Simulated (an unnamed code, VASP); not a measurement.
# Cross-check of SnO2 between VASP and the unnamed code, part 3 of 3

Wanted: the spread between two codes on one cell, functional and k mesh. The cell is taken from a series of runs on this material, whose earlier steps may have relaxed, scaled, displaced or heated it; both programs get it as it stands.

VASP 6.6.1 and the unnamed code.

So far: The starting structure; VASP: zone-centre phonons, PBE, pair 1; the unnamed code: zone-centre phonons, PBE, pair 1; Comparison; VASP: zone-centre phonons, PBE, pair 2; the unnamed code: zone-centre phonons, PBE, pair 2.

## (8) VASP: zone-centre phonons, PBE, pair 3

Level of this step: PBE; plane waves and PAW (Sn_d, O) (VASP).

Second derivatives magnify differences that forces hide, and they need a tight electronic threshold.

Input file INCAR:

```
SYSTEM = SnO2
PREC = Accurate
ENCUT = 600
EDIFF = 1E-08
NELM = 120
ISMEAR = 0
SIGMA = 0.01
LREAL = .FALSE.
ALGO = Normal
GGA = PE
NBANDS = 19
LORBIT = 11
LWAVE = .FALSE.
LCHARG = .FALSE.
ISIF = 2
IBRION = 8
LASPH = .TRUE.
GGA_COMPAT = .FALSE.
EFERMI = MIDGAP
NELMDL = -8
KPAR = 2
```

Input file POSCAR:

```
SnO2
1.0
    3.0083832406      0.0000000000      0.0000000000
   -1.5041916203      2.6859137224      0.0000000000
    0.0000000000      0.0000000000     28.7000000000
Sn O
1 2
Direct
    0.3350506440      0.6701012880      0.3484320557
    0.6658080114      0.3316160227      0.3914713045
    0.6658080114      0.3316160227      0.3053928068
```

Input file KPOINTS:

```
Automatic mesh
0
Gamma
12 12 1
0 0 0
```

PAW data sets: Sn_d and O (PBE family, release 64).

Launch:

```
$ mpirun -np 2 vasp_std
```

Numbers of over 12 decimals in the logs are rounded to 6 here.

The log of the run:

```text
[... set-up lines as in an earlier step ...]
 entering main loop
       N       E                     dE             d eps       ncg     rms          rms(c)
DAV:   1     0.263326970816E+03    0.26333E+03   -0.12441E+04  1754   0.127E+03
DAV:   2     0.191090780228E+02   -0.24422E+03   -0.23504E+03  2239   0.292E+02
DAV:   3    -0.184568105035E+02   -0.37566E+02   -0.37201E+02  2006   0.137E+02
DAV:   4    -0.196195660875E+02   -0.11628E+01   -0.11620E+01  2366   0.293E+01
[...]
DAV:  27    -0.166876005110E+02   -0.14362E-07    0.51953E-11  1616   0.663E-05    0.762E-06
DAV:  28    -0.166876005233E+02   -0.12355E-07    0.53289E-11  1481   0.505E-05    0.392E-06
DAV:  29    -0.166876005263E+02   -0.29913E-08    0.10724E-10  1536   0.313E-05
   1 F= -.16687601E+02 E0= -.16687601E+02  d E =0.000000E+00
 Linear response reoptimize wavefunctions to high precision
DAV:   1    -0.166876005289E+02   -0.25962E-08    0.10568E-10  1462   0.276E-05
DAV:   2    -0.166876005289E+02    0.14552E-10    0.10421E-10  1598   0.121E-05
 Linear response DOF=           6
 Linear response progress:
[...]
RMM:  21    -0.357137812417E+00    0.47680E-09   -0.11134E-06  2589   0.268E-04    0.413E-07
RMM:  22    -0.357137812226E+00    0.19130E-09   -0.14505E-06  2389   0.268E-04    0.115E-07
RMM:  23    -0.357137813117E+00   -0.89116E-09   -0.12064E-06  2384   0.269E-04    0.834E-08
 first order change of Fermi-energy  -0.53778E-01
 force on displaced ion       2 direction 2 :  -0.000  -2.936   0.339
 Linear response progress:
  Degree of freedom:   6/  6
       N       E                     dE             d eps       ncg     rms          rms(c)
RMM:   1    -0.413068640575E+00   -0.41307E+00    0.23380E-01  3300   0.421E+00
RMM:   2    -0.401580677086E+00    0.11488E-01   -0.14203E-02  2915   0.898E-01    0.208E-01
RMM:   3    -0.401977997275E+00   -0.39732E-03   -0.23095E-03  3030   0.331E-01    0.841E-02
RMM:   4    -0.402409723567E+00   -0.43173E-03   -0.24633E-04  3048   0.125E-01    0.619E-02
[...]
RMM:  23    -0.402720515309E+00    0.33888E-08   -0.89034E-07  2928   0.331E-04    0.353E-07
RMM:  24    -0.402720511638E+00    0.36705E-08   -0.42940E-07  3075   0.332E-04    0.101E-06
RMM:  25    -0.402720512642E+00   -0.10036E-08   -0.37567E-08  2502   0.331E-04    0.236E-07
 first order change of Fermi-energy  -0.90875E+00
 force on displaced ion       2 direction 3 :   0.000   0.321 -18.034
 Linear response finished
```

Parts of OUTCAR (step 8):

```text
  Total        2.6938940      0.9666835      0.1077999      0.0000000      0.0000000      0.0000000
  in kB       18.6116115      6.6786357      0.7447692      0.0000000      0.0000000      0.0000000
  external PRESSURE =       8.6783388 kB  Pullay stress =       0.0000000 kB

 POSITION                                       TOTAL-FORCE (eV/Angst)
 -----------------------------------------------------------------------------------
      0.00000      1.79983     10.00000        -0.000000      0.009560     -0.000000
      1.50419      0.89069     11.23523         0.000000     -0.004780      0.076068
      1.50419      0.89069      8.76477         0.000000     -0.004780     -0.076068
 -----------------------------------------------------------------------------------
    total drift:                               -0.000002      0.000408     -0.000013

[... 2 further parts left out ...]
```

## (9) the unnamed code: zone-centre phonons, PBE, pair 3

The same cell, functional and mesh now go to the unnamed code, which takes its cutoff from its data sets.

The cell is taken from a series of runs on this material, whose earlier steps may have relaxed, scaled, displaced or heated it; both programs get it as it stands.

Input file input.yaml:

```yaml
crystal:
  lattice:
    - [3.0083832406, 0.0, 0.0]
    - [-1.5041916203, 2.6859137224, 0.0]
    - [0.0, 0.0, 28.7]
  atoms:
    - { symbol: Sn, position: [0.335050644, 0.670101288, 0.3484320557] }
    - { symbol: O, position: [0.6658080113, 0.3316160227, 0.3914713046] }
    - { symbol: O, position: [0.6658080113, 0.3316160227, 0.3053928069] }
  periodic: [true, true, false]
kpoints:
  mp_grid: { grid: [12, 12, 1] }
hamiltonian:
  xc: pbe
  pseudopotentials: { kind: paw, paw: { folder: soft_1 } }
scf:
  occupations: { method: fixed }
output:
  eigenvalues: true
phonons:
  method: dfpt
```

Launch:

```
$ dft run input.yaml --threads 4 --pin off --max-ram 16384MiB --backend cpu --events-out ev --progress --plain --runs-dir out
```

The log of the run:

```text
[...]
Crystal: 3 atoms, lattice volume = 231.903 Å³
Basis set: ecut = 420 eV, 4467 PW (Γ), exchange–correlation on 48×48×384 points (8 copies of the dense FFT grid, shifted against one another)
Bands: 17, of which v1, the nominal top of the filled ones, is band 13 counted from 1 (12 counted from 0)
Symmetry: 4 space group operations
[...]
k-point 42: bands = [... 9 lower, -11.8316, -11.6078, -10.0745, -8.6299, -4.2919, -3.1172, 1.0853, 1.7618]
  ° read free of the cell's end (the report's vacuum.weakly_bound_levels)
[...]
ASR residual: 1.079e-4 → 0.000e0 eV/Å²; symmetrization residual: 1.278e-5 eV/Å²
[...]
ASR residual per site (eV/Å²): 1.08e-4 4.90e-5 5.62e-5
  Γ frequencies (cm⁻¹): 0.00 0.00 0.00 62.32 112.97 340.03 346.48 534.74 623.20
[...]
[key lines of the parts left out:]
SCF converged after 10 iterations
Free energy (F): -7157.114712 eV
Fermi energy:    -8.561032 eV
```

Run time: 47 s. Hardware: 4 threads of Arm Neoverse V1, shared host; peak memory 0.95 GiB.

## (10) Comparison

The two programs side by side:

| quantity | unnamed code | VASP | difference |
| --- | --- | --- | --- |
| optical mode 1 (cm⁻¹) | 62.3 | 77.4 | -19.47 % |
| optical mode 2 (cm⁻¹) | 113.0 | 125.1 | -9.69 % |
| optical mode 3 (cm⁻¹) | 340.0 | 344.7 | -1.36 % |
| optical mode 4 (cm⁻¹) | 346.5 | 351.0 | -1.28 % |
| optical mode 5 (cm⁻¹) | 534.7 | 533.4 | +0.24 % |
| optical mode 6 (cm⁻¹) | 623.2 | 623.8 | -0.09 % |

Modes are paired by rising frequency, not by their patterns, so a pair may set unlike modes beside each other; they are those without the splitting of longitudinal modes. Where the cell holds vacuum, a pressure given here is an average over it and none of the material.

## (11) What came out

| Quantity | Value |
| --- | --- |
| r.m.s. difference of the optical zone-centre modes, each program's sorted by frequency (zone-centre phonons, PBE, pair 1) | 6.0 cm⁻¹ |
| difference in optical mode 1 to 2 (zone-centre phonons, PBE, pair 1) | -5.8 % |
| r.m.s. difference of the optical zone-centre modes, each program's sorted by frequency (zone-centre phonons, PBE, pair 2) | 5.8 cm⁻¹ |
| difference in optical mode 1 to 2 (zone-centre phonons, PBE, pair 2) | -7.3 % |
| r.m.s. difference of the optical zone-centre modes, each program's sorted by frequency (zone-centre phonons, PBE, pair 3) | 8.4 cm⁻¹ |
| difference in optical mode 1 (zone-centre phonons, PBE, pair 3) | -19.5 % |

The r.m.s. difference of the optical zone-centre modes, each program's sorted by frequency is 6.0 cm⁻¹ (zone-centre phonons, PBE, pair 1). Among the rows given in per cent, the largest difference of the zone-centre phonons, PBE, pair 1 pair is in optical mode 1 to 2, -5.8 %. Among the rows given in per cent, the largest difference of the zone-centre phonons, PBE, pair 2 pair is in optical mode 1 to 2, -7.3 %. Among the rows given in per cent, the largest difference of the zone-centre phonons, PBE, pair 3 pair is in optical mode 1, -19.5 %. What causes the difference of the zone-centre phonons, PBE, pair 3 pair stays open here. Such differences can come from data sets, numerical settings and the points named under the comparisons, not from the functional's error against experiment.

[Lines on the potential files, build, host, timing and source positions are cut from VASP's logs without a mark.]

[Logs are printed without paths, hosts, clocks, repeated set-up lines and the standing remarks that a program may print on its own settings, such as how far it seeks lower states.]

[Hosts, paths, dates, database ids (printed as entryN), source tags and the programs' standing remarks are cut or masked in the printed files.]

[VASP runs that did not converge can be left out without a line of their own.]
